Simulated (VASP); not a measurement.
Method: PBE GGA, VASP's PBE PAW potentials (set 64) (plane waves; VASP 6.6.1).

The input files of a VASP run:

**INCAR**
```
LMAXMIX = 4   # l cut-off of mixed one-centre charges
EDIFF = 1E-7   # SCF stop (eV)
SIGMA = 0.05   # width (eV)
LWAVE = .False.
ISIF = 2   # forces and stress, cell fixed
ISMEAR = 0
LREAL = .False.   # projection in real space or not
LASPH = .True.
PREC = Accurate
GGA = PE   # PBE
LCHARG = .False.
NELM = 100
ALGO = Normal
ENCUT = 480   # plane-wave cut-off (eV)
SYSTEM = PbI2
```

### POSCAR
```
PbI2
1
    2.3392206348    -4.0516491602     0.0000000000
    2.3392206348     4.0516491602     0.0000000000
    0.0000000000     0.0000000000     7.6708364372
Pb I
1 2
Direct
  0.0000000000   0.0000000000   0.0000000000
  0.3333330000   0.6666670000   0.2424428364
  0.6666670000   0.3333330000   0.7575571636
```

File KPOINTS:
```
Automatic mesh
0
Gamma
6 6 4
0 0 0
```

POTCAR, in this order: Pb_d I (PBE.64 set). Program: vasp_std.

### Question
What will the output report for the number of irreducible k-points (NKPTS), number of bands (NBANDS), largest plane-wave count, number of space-group operations, FFT grid (NGX, NGY, NGZ)?

### Answer

```
Item                                          Result
--------------------------------------  ------------
number of irreducible k-points (NKPTS)            24
number of bands (NBANDS)                          18
largest plane-wave count                        3513
number of space-group operations                  12
FFT grid (NGX, NGY, NGZ)                36 × 36 × 56
```

The compound is PbI2 in the 1T layered structure. It was relaxed first, which changed the volume by +16 %.
